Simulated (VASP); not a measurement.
OSZICAR of a VASP run on ZrO2 (fluorite):

### OSZICAR
```
       N       E                     dE             d eps       ncg     rms          rms(c)
DAV:   1     0.193006103721E+03    0.19301E+03   -0.14518E+04   928   0.153E+03
DAV:   2    -0.278881532727E+02   -0.22089E+03   -0.21726E+03  1192   0.389E+02
DAV:   3    -0.355803964742E+02   -0.76922E+01   -0.76844E+01  1376   0.745E+01
DAV:   4    -0.357990721569E+02   -0.21868E+00   -0.21864E+00  1304   0.953E+00
DAV:   5    -0.358019734851E+02   -0.29013E-02   -0.29013E-02  1248   0.971E-01    0.243E+01
DAV:   6    -0.300510746689E+02    0.57509E+01   -0.33577E+01  1032   0.444E+01    0.101E+01
DAV:   7    -0.299518403619E+02    0.99234E-01   -0.13819E+00  1280   0.965E+00    0.620E+00
DAV:   8    -0.299030994813E+02    0.48741E-01   -0.17754E-01  1208   0.434E+00    0.449E-01
DAV:   9    -0.299033901151E+02   -0.29063E-03   -0.13854E-02  1288   0.877E-01    0.328E-01
DAV:  10    -0.299039665711E+02   -0.57646E-03   -0.42703E-03  1080   0.668E-01    0.130E-01
DAV:  11    -0.299039706700E+02   -0.40989E-05   -0.13932E-03  1160   0.311E-01    0.122E-01
DAV:  12    -0.299039166955E+02    0.53975E-04   -0.29247E-04  1120   0.133E-01    0.401E-03
DAV:  13    -0.299039174759E+02   -0.78036E-06   -0.62882E-06  1096   0.209E-02    0.217E-03
DAV:  14    -0.299039176741E+02   -0.19823E-06   -0.13092E-06  1256   0.783E-03    0.494E-03
DAV:  15    -0.299039175166E+02    0.15752E-06   -0.21890E-07   744   0.439E-03    0.541E-04
DAV:  16    -0.299039175041E+02    0.12472E-07   -0.20944E-08   640   0.127E-03
   1 F= -.29903918E+02 E0= -.29903918E+02  d E =-.453065E-24
```

Question: Which electronic solver shows in the log?

Answer: It is blocked Davidson (ALGO = Normal, or the opening steps of other solvers). The INCAR had ALGO = Normal.

Question: Can the final energy be trusted as converged?

Answer: The run converged. It stopped with EDIFF = 1E-7, NELM = 100 (PBEsol GGA, plane waves, VASP's PBE PAW potentials (set 64)).

The compound is ZrO2 in the fluorite structure, the high-temperature cubic form, which is unstable at 0 K; the monoclinic form is the stable one. This cell is one point of a volume scan, at 1.03 of the reference volume.
